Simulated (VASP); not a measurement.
All values below come from revPBE GGA, VASP's PBE PAW potentials (set 64) (plane waves; VASP).

The input files of a VASP run:

POSCAR:
```
FeAl
1
    2.9403305861     0.0000000000     0.0000000000
    0.0000000000     2.9403305861     0.0000000000
    0.0000000000     0.0000000000     2.9403305861
Al Fe
1 1
Direct
  0.5000000000   0.5000000000   0.5000000000
  0.0000000000   0.0000000000   0.0000000000
```

**INCAR**
```
GGA=RE   # revPBE
LASPH=T
LMAXMIX=4   # l cut-off of mixed one-centre charges
ALGO=Normal   # blocked Davidson
LREAL=F
LWAVE=F
PREC=Accurate
SIGMA=0.1
SYSTEM=FeAl
ISMEAR=1   # Methfessel-Paxton
ENCUT=520
EDIFF=1E-7   # SCF stop (eV)
LCHARG=F
NELM=100   # most electronic steps
ISIF=2   # forces and stress, cell fixed
```

**KPOINTS**
```
Automatic mesh
0
Gamma
13 13 13
0 0 0
```

POTCAR, in this order: Al Fe (PBE.64 set). Program: vasp_std.

Question: Predict the energy per atom (σ→0), pressure, band gap (on the k-mesh).

Answer: 
| Item | Result |
|---|---|
| energy per atom (σ→0) | -5.966 eV/atom |
| band gap (on the k-mesh) | none (metal, semimetal or under 0.01 eV) |
| pressure | -8.83 GPa |

### OSZICAR
```
...
DAV:   8    -0.119449941365E+02    0.18659E-01   -0.22086E-01  1600   0.538E+00    0.159E+00
DAV:   9    -0.119318333895E+02    0.13161E-01   -0.46105E-02  1837   0.336E+00    0.372E-01
DAV:  10    -0.119314338193E+02    0.39957E-03   -0.10825E-03  1949   0.423E-01    0.161E-01
DAV:  11    -0.119314190225E+02    0.14797E-04   -0.22101E-05  1599   0.503E-02    0.133E-02
DAV:  12    -0.119314179537E+02    0.10688E-05   -0.59041E-06  2064   0.307E-02    0.511E-03
DAV:  13    -0.119314177633E+02    0.19035E-06   -0.25674E-07   897   0.528E-03    0.110E-03
DAV:  14    -0.119314177642E+02   -0.88062E-09   -0.48468E-08   803   0.247E-03
   1 F= -.11931418E+02 E0= -.11931088E+02  d E =-.988221E-03
```

The compound is FeAl in the CsCl type structure. This cell is one point of a volume scan, at 1.06 of the reference volume. The run is not spin-polarised, so no magnetic state was tried. The electron count is odd and the run is not spin-polarised, which forces a metal.
